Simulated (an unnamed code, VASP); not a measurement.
## In2S in two plane-wave programs

Wanted: the spread between two codes on one cell, functional and k mesh. The cell is generated by rule, not measured, and may not be a known phase. The cell is taken from a series of runs on this material, whose earlier steps may have relaxed, scaled, displaced or heated it; both programs get it as it stands.

Main program and level: unnamed code; plane waves, with VASP 6.6.1 beside it; PBEsol.

The structure was built from a prototype and need not be the compound's stable phase.

## (1) Starting point

The structure is cubic, space group Pn-3m (No. 224). Conventional cell: a = 6.290 Å, b = 6.290 Å, c = 6.290 Å, α = 90.00°, β = 90.00°, γ = 90.00°. S has 4 In at 2.72 Å nearest. Nearest to In lie 2 S at 2.72 Å. Farther neighbours and most contacts between anions are not listed.

## (2) the unnamed code: zone-centre phonons, PBEsol

The unnamed code runs on its default PAW (the set named soft_2) files.

Second derivatives magnify differences that forces hide, and they need a tight electronic threshold.

input.yaml

```yaml
crystal:
  lattice:
    - [6.2898146533, 0.0, 0.0]
    - [0.0, 6.2898146533, 0.0]
    - [0.0, 0.0, 6.2898146533]
  atoms:
    - { symbol: S, position: [0.0, 0.0, 0.0] }
    - { symbol: S, position: [0.5, 0.5, 0.5] }
    - { symbol: In, position: [0.25, 0.25, 0.25] }
    - { symbol: In, position: [0.75, 0.75, 0.25] }
    - { symbol: In, position: [0.75, 0.25, 0.75] }
    - { symbol: In, position: [0.25, 0.75, 0.75] }
kpoints:
  mp_grid: { grid: [6, 6, 6] }
hamiltonian:
  xc: pbesol
scf:
  occupations: { method: methfessel_paxton, width: 0.2 }
output:
  eigenvalues: true
phonons:
  method: dfpt
  qmesh: [2, 2, 2]
  temperatures: { t_max: 1000, t_step: 50 }
  qpath:
    path:
      - [[0.0, 0.0, 0.0], [0.0, 0.5, 0.0], [0.5, 0.5, 0.0], [0.0, 0.0, 0.0], [0.5, 0.5, 0.5], [0.0, 0.5, 0.0]]
      - [[0.5, 0.5, 0.5], [0.5, 0.5, 0.0]]
    npoints: 10
```

On the command line:

```bash
> dft run input.yaml --threads 8 --pin off --max-ram 14336MiB --backend cpu --events-out ev --progress --plain --runs-dir out
```

Numbers of over 12 decimals in the logs are rounded to 6 here.

The program printed:

```text
Warning: phonons: the dynamical matrix that this run interpolates holds no multipole term above the dipole-dipole one, and a site of this crystal is no centre of inversion, so its interpolated transverse optical and acoustic branches and sound speeds can stay off near Gamma, and the density of states and the thermodynamics with them. What a run solves at a wave vector of phonons.qpoints, Gamma apart, where the deck admits one, is free of this, and under fd what a larger phonons.supercell samples
Engine: dft, aarch64-unknown-linux-gnu
Pseudopotentials: kind: paw
Pseudopotential: S, paw, valence charge 6, recommended cutoff 420 eV (normal), S.paw
Pseudopotential: In, paw, valence charge 13, recommended cutoff 420 eV (normal), In.paw
Functional definition: PBEsol
  exchange = pbesol_x
  correlation = pbesol_c
Crystal: 6 atoms, lattice volume = 248.836 Å³
Basis set: ecut = 420 eV, 4945 PW (Γ), exchange–correlation on 96×96×96 points (8 copies of the dense FFT grid, shifted against one another)
Bands: 39, of which v1, the nominal top of the filled ones, is band 32 counted from 1 (31 counted from 0)
Symmetry: 48 space group operations
k-points: 20 of 216
Non-local potential: S, projectors of the file, l = 0: 2, l = 1: 2, l = 2: 2
Non-local potential: In, projectors of the file, l = 0: 2, l = 1: 2, l = 2: 2, l = 3: 2
PAW form: soft (Blöchl's): semilocal exchange-correlation on the pseudo side does not see the compensation charge
PAW frozen core: S, regenerated for the run's functional, and the local potential with it (the file was generated under x = pbe(κ = 0.804, μ = 0.219515), c = pbe(β = 0.066725))
PAW frozen core: In, regenerated for the run's functional, and the local potential with it (the file was generated under x = pbe(κ = 0.804, μ = 0.219515), c = pbe(β = 0.066725))
PAW one-centre angular grid: S, 110 points (default); XC on 64 Gauss nodes
PAW one-centre angular grid: In, 590 points (default); XC on 64 Gauss nodes
Initial density: superposition of atomic densities (neutral atoms: chi_scale 0, normalization atom), corrected by the library's trained network
Initial wavefunctions: pseudopotential atomic-orbital guess
Functional: x = pbesol(κ = 0.804, μ = 0.123457), c = pbesol(β = 0.046)
SCF iter   1: F=—  HF=-23868.576135 eV  |F-HF|=—  |Δ(HF+E_count)|=         —  Δρ=3.87e-3  dr2=8.05e-2  ethr=1.77e-3  ⟨swp⟩=7.0  Hψ=3030  notcnv=0
preconditioner: auto → LDOS  [metal: Δε(μ)=0.016 eV  Ē_g=12.517 eV  σ=0.200 eV  W_gap=0.07  n_scr=32 (ndim 8)  ℏωp=18.8 eV  f_vac=0.041  D(μ)=6.77/eV (n_scr^D=32)  β→1.0]
SCF iter   2: F=—  HF=-23868.569888 eV  |F-HF|=—  |Δ(HF+E_count)|=   6.25e-3  S|Δr|=    0.00e0  Δρ=1.65e-3  dr2=1.61e-2  ethr=1.26e-4  ⟨swp⟩=1.6  Hψ=1327  notcnv=0
SCF iter   3: F=—  HF=-23868.570606 eV  |F-HF|=—  |Δ(HF+E_count)|=   7.18e-4  S|Δr|=    0.00e0  Δρ=1.36e-3  dr2=4.56e-3  ethr=2.51e-5  ⟨swp⟩=2.0  Hψ=1394  notcnv=0
SCF iter   4: F=—  HF=-23868.568858 eV  |F-HF|=—  |Δ(HF+E_count)|=   1.75e-3  S|Δr|=    0.00e0  Δρ=2.88e-4  dr2=2.20e-4  ethr=7.12e-6  ⟨swp⟩=2.0  Hψ=1405  notcnv=0
SCF iter   5: F=—  HF=-23868.568821 eV  |F-HF|=—  |Δ(HF+E_count)|=   3.62e-5  S|Δr|=    0.00e0  Δρ=4.33e-5  dr2=1.12e-5  ethr=3.44e-7  ⟨swp⟩=2.8  Hψ=1485  notcnv=0
SCF iter   6: F=—  HF=-23868.568821 eV  |F-HF|=—  |Δ(HF+E_count)|=   7.67e-7  S|Δr|=    0.00e0  Δρ=6.98e-6  dr2=2.45e-7  ethr=1.75e-8  ⟨swp⟩=3.0  Hψ=1440  notcnv=0
SCF iter   7: F=—  HF=-23868.568783 eV  |F-HF|=—  |Δ(HF+E_count)|=   3.75e-5  S|Δr|=    0.00e0  Δρ=1.71e-6  dr2=8.40e-9  ethr=3.82e-10  ⟨swp⟩=3.0  Hψ=1576  notcnv=0
SCF iter   8: F=—  HF=-23868.568783 eV  |F-HF|=—  |Δ(HF+E_count)|=   6.54e-9  S|Δr|=    0.00e0  Δρ=2.61e-7  dr2=2.22e-10  ethr=1.31e-11  ⟨swp⟩=2.0  Hψ=1004  notcnv=0
SCF iter   9: F=-23868.568783 eV  HF=-23868.568783 eV  |F-HF|=7.28e-12  |Δ(HF+E_count)|=  2.18e-11  S|Δr|=    0.00e0  Δρ=3.52e-8  dr2=2.30e-12  ethr=1.00e-12  ⟨swp⟩=9.4  Hψ=4312  notcnv=0
SCF 1 converged in 9 iterations: F = -23868.568783 eV  dr2 = 2.30e-12
  greatest PAW one-centre occupation: 0.984 electrons in one spin orbital (limit 2), on the In atom at site 2 (counted from 0), in its partial waves of l = 2
Initial density: read from a saved state, or passed on in memory by an earlier SCF of this step, an earlier step, the calling program or the single point that the run made first
iter 1 solved again at ethr=3.52e-7 eV; its pass at ethr=3.10e-3 eV (dr2=2.25e-4 eV) is discarded
SCF iter   1: F=—  HF=-23868.568825 eV  |F-HF|=—  |Δ(HF+E_count)|=         —  Δρ=2.38e-7  dr2=6.81e-11  ethr=3.52e-7  ⟨swp⟩=3.3  Hψ=5353  notcnv=0
eigensolver tolerance schedule: the retry pair's looser diagonalisation over-reported the residual by 3306280.67 of it (diagonalisation noise at an unbounded share of the residual, at the tolerance the schedule requests for it); recorded, not acted on — ethr = c·dr2/N_el stays at c = 1.0e-1
preconditioner: auto → LDOS  [metal: Δε(μ)=0.027 eV  Ē_g=12.523 eV  σ=0.200 eV  W_gap=0.11  n_scr=32 (ndim 8)  ℏωp=18.8 eV  f_vac=0.043  D(μ)=7.22/eV (n_scr^D=56)  β→1.0]
SCF iter   2: F=—  HF=-23868.568783 eV  |F-HF|=—  |Δ(HF+E_count)|=   4.22e-5  S|Δr|=    0.00e0  Δρ=2.90e-7  dr2=9.39e-11  ethr=1.00e-12  ⟨swp⟩=3.6  Hψ=2163  notcnv=0
SCF iter   3: F=—  HF=-23868.568783 eV  |F-HF|=—  |Δ(HF+E_count)|=  4.37e-11  S|Δr|=    0.00e0  Δρ=1.09e-7  dr2=1.49e-11  ethr=1.00e-12  ⟨swp⟩=1.0  Hψ=780  notcnv=0
SCF iter   4: F=-23868.568783 eV  HF=-23868.568783 eV  |F-HF|=1.82e-11  |Δ(HF+E_count)|=  3.64e-12  S|Δr|=    0.00e0  Δρ=8.37e-8  dr2=9.20e-12  ethr=1.00e-12  ⟨swp⟩=4.7  Hψ=2033  notcnv=0
SCF 2 converged in 4 iterations: F = -23868.568783 eV  dr2 = 9.20e-12
  greatest PAW one-centre occupation: 0.984 electrons in one spin orbital (limit 2), on the In atom at site 5 (counted from 0), in its partial waves of l = 2
phonons: the bands overlap, so this run is a metal and interpolates without the dipole-dipole term. If the crystal is really an insulator or semiconductor, its LO-TO splitting is missing
NSCF: frozen V_eff on 20 k-points
NSCF: frozen V_eff on 68 k-points
DFPT response loops at q = (0, 0, 0) (fractional): preconditioner auto → Kerker (q_TF=auto, 2.176 Å⁻¹) (partly filled bands, converged f_vac=0.043); β = 1.00, the filter's whole step (`scf.mixing.beta` (0.50) is not read by the response loops under this deck's `scf.mixing.preconditioner`; to damp them name `kerker` or `kerker_dos`, under which they read `scf.mixing.beta`, and type it under 1.00, their step now; both keys bind the ground state too); Broyden in place of MSR1
NSCF: frozen V_eff on 224 k-points
DFPT response loops at q = (0, 0, -0.5) (fractional): mixed as the last ones told, above
NSCF: frozen V_eff on 224 k-points
DFPT response loops at q = (0, -0.5, -0.5) (fractional): mixed as the last ones told, above
NSCF: frozen V_eff on 136 k-points
DFPT response loops at q = (-0.5, -0.5, -0.5) (fractional): mixed as the last ones told, above
SCF converged after 9 iterations
Stability not checked: this state was not tested for a lower state beside it, because cold or Methfessel-Paxton smearing, or corrected tetrahedra, fill the levels in a way that the test cannot read (fill_not_monotonic; see scf.lower_state_search)
Free energy (F): -23868.568783 eV
Harris-Foulkes:  -23868.568783 eV  (|F-HF|=7.28e-12)
Internal energy: -23868.573701 eV  (E = F + TS)
E sigma→0 (E₀):  -23868.570013 eV
Entropy (-TS):   0.004918 eV (0.820 meV/atom)
Fermi energy:    3.603635 eV
--- Per-component energies (eV) ---
  E_band       = -449.305490
  E_kinetic    = 1168.221390
  E_local      = -6418.790562  (includes V_loc(G=0)·N_el)
  E_nonlocal   = 1528.015946
  E_hartree    = 2516.838724
  E_xc         = -1043.271658
  E_vxc        = -568.426196  (∫ρ·V_xc dr)
  E_paw        = -17486.535229  (= ΣΔE_a)
  E_vpaw       = -1192.003561  (= ΣTr[D̂ρ^β])
  E_aug_tail   = 0.000104  (compensation charges beyond the density's cutoff)
  E_ewald      = -4134.119924
  E_core_change = 1.067509  (= ΣΔE_core)
  E_smearing   = 0.004918  (= −TS)
  E_closure    = -0.000000  (closes the sum)
  Σ components = -23868.568783   (vs F -23868.568783, Δ=0.00e0)
--- Band table (eV; the first three rows and the last of 20) ---
  k-point 0: bands = [... 28 lower, 0.4412, 3.0961, 3.0961, 3.8620, 3.8620, 3.8620, 5.9360, 5.9360, ... 3 higher]
  k-point 1: bands = [... 28 lower, 0.8345, 3.2047, 3.3361, 3.6723, 3.7451, 3.7451, 5.5033, 5.9561, ... 3 higher]
  k-point 2: bands = [... 28 lower, 1.5638, 3.0920, 3.5268, 3.5578, 3.5578, 4.0473, 4.7415, 5.8280, ... 3 higher]
  k-point 19: bands = [... 28 lower, 1.2517, 3.5837, 3.5837, 3.5837, 3.9926, 3.9926, 3.9926, 6.4032, ... 3 higher]
--- Phonons (Γ-DFPT): 2 representative perturbations + reference (Σ response iterations 6) ---
  ASR residual: 3.612e-5 → 0.000e0 eV/Å²; symmetrization residual: 3.012e-6 eV/Å²
  ASR residual per site (eV/Å²): 8.40e-6 8.40e-6 3.61e-5 3.61e-5 3.61e-5 3.61e-5
  Γ frequencies (cm⁻¹): -220.14 -220.14 -220.14 -189.92 -189.92 -189.92 -89.23 -89.23 -89.23 -84.76 -84.76 0.00 0.00 0.00 47.89 47.89 47.89 128.01
--- Phonons (arbitrary-q DFPT): 4 irreducible q on the 2×2×2 mesh ---
  q = [0.0000, 0.0000, 0.0000] (star 1, of the zone-centre solve; hermiticity 1.28e-6, symmetrization 1.90e-12): -220.14 -220.14 -220.14 -189.92 -189.92 -189.92 -89.23 -89.23 -89.23 -84.76 -84.76 -0.00 -0.00 -0.00 47.89 47.89 47.89 128.01
  q = [0.0000, 0.0000, -0.5000] (star 3, 4 solved perturbations in 284 linear systems a pass and spin channel, the states on 112 of 216 k-point pairs; hermiticity 1.99e-6, symmetrization 3.81e-12): -228.86 -228.86 -182.47 -182.47 -91.38 -91.38 -84.79 -84.79 -62.30 -62.30 -33.64 -33.64 -28.05 -28.05 53.67 53.67 88.63 88.63
  q = [0.0000, -0.5000, -0.5000] (star 3, 4 solved perturbations in 284 linear systems a pass and spin channel, the states on 112 of 216 k-point pairs; hermiticity 1.16e-6, symmetrization 1.47e-12): -225.77 -225.77 -187.36 -187.36 -122.11 -122.11 -61.82 -61.82 -57.11 -57.11 -57.11 -57.11 -52.02 -52.02 50.37 50.37 92.62 92.62
  q = [-0.5000, -0.5000, -0.5000] (star 1, 2 solved perturbations in 108 linear systems a pass and spin channel, the states on 68 of 216 k-point pairs; hermiticity 3.17e-7, symmetrization 1.33e-11): -215.67 -215.67 -215.67 -157.62 -157.62 -157.62 -68.92 -68.92 -68.92 -47.70 -47.70 -29.58 -29.58 -29.58 57.53 57.53 57.53 136.68
  sum rule: each row above includes the acoustic sum rule's correction from the zone centre's row sums; it moved no ω² by more than (0.32 cm⁻¹)²
  mesh force constants: q→R imaginary residual 2.02e-17; ASR residual 3.612e-5 → 0.000e0 eV/Å²; symmetrization residual 1.776e-15 eV/Å²
  interpolated dispersion: 62 rows × 18 modes
  density of states and harmonic sums: on the 10×10×10 q-mesh, interpolated from the force constants of a 2×2×2 supercell (no non-analytic term)
  largest difference from the sums on the solved wave vectors: F 1.03e-1 eV, S 1.27e-4 and C_V 2.60e-5 eV/K
  zero-point energy: 0.017723 eV/cell   skipped modes (ω ≤ 0): 763, of them read as no rigid motion or as one in doubt: 760 (1.372e1 modes/cell left out, lowest -235.02 cm⁻¹)   left out of the sums: 7.62e-1 of the cell's modes: C_V's classical limit lies that fraction below 3 k_B per atom; for a crystal, a wire or a layer, F and S can be off by more, and a phonons.interpolated_qmesh denser along its periods is the remedy for the sampling
```

The job ended after 2.6 min (8 threads of Arm Neoverse V2, shared host; peak memory 3.1 GiB).

(Part 1 of 2 ends here.)

[Lines on the potential files, build, host, timing and source positions are cut from VASP's logs without a mark.]

[Logs are printed without paths, hosts, clocks, repeated set-up lines and the standing remarks that a program may print on its own settings, such as how far it seeks lower states.]

[Hosts, paths, dates, database ids (printed as entryN), source tags and the programs' standing remarks are cut or masked in the printed files.]

[VASP runs that did not converge can be left out without a line of their own.]
